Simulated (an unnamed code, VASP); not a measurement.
**Sr2Br in VASP and in the unnamed code**

```xyz
3
Lattice="5.7174 0.0000 0.0000 -2.8587 4.9514 0.0000 0.0000 0.0000 4.0780" Properties=species:S:1:pos:R:3 pbc="T T T"
Sr    0.0000    3.3009    0.0000
Sr    2.8587    1.6505    0.0000
Br    0.0000    0.0000    0.0000
```

Alike in both runs: task relaxation of cell and atoms; functional PBE; k mesh 6 × 6 × 4; occupations gaussian, width 0.1 eV; no spin polarisation.

|  | VASP | unnamed code |
| --- | --- | --- |
| version | VASP 6.6.1 | unnamed code |
| potentials or method | VASP PAW PBE potentials, release 64 (Sr_sv, Br) | scalar-relativistic, plane waves, PAW |
| plane-wave cutoff (eV) | 600 | 420 |
| valence electrons in the cell | 27 | 27 |

The unnamed code gave:

```
gap on the k mesh at the Fermi level, each at its own relaxed structure (eV) : none
relaxed volume (Å³/atom)                                                     : 48.32
relaxed cell length with the largest relative difference (Å)                 : 6.410
energy change over the relaxation (meV/atom)                                 : -153
```

**Question.** Estimate VASP's values.

**Answer.** gap on the k mesh at the Fermi level, each at its own relaxed structure (eV): none; relaxed volume (Å³/atom): 49.08; relaxed cell length with the largest relative difference (Å): 6.449; energy change over the relaxation (meV/atom): -156.

A gap of «none» marks a metal or a gap that the smearing closes.

Caveats: the k mesh is coarse (spacing up to 0.39 Å⁻¹), so the values aren't converged; the volume moved by over 15 % (VASP); an odd number of electrons without spin polarisation forces a metal; a magnetic or distorted state may lie lower.

Cost of the runs:

|  | VASP | unnamed code |
| --- | --- | --- |
| wall time | not given | 18 s |
| run on | 1 core | 1 thread |
| processor | AMD EPYC 9R45 (Zen 5) | Arm Neoverse V1 |
| launch command | `mpirun -np 1 vasp_std > vasp.out` | `dft run input.yaml --threads 1 --pin off --max-ram 2048MiB --backend cpu --events-out ev --progress --plain --runs-dir out` |

Each run was timed once on a shared host, so it is rough. The unnamed code's time covers its whole relaxation, of 5 steps. The unnamed code was a development build.
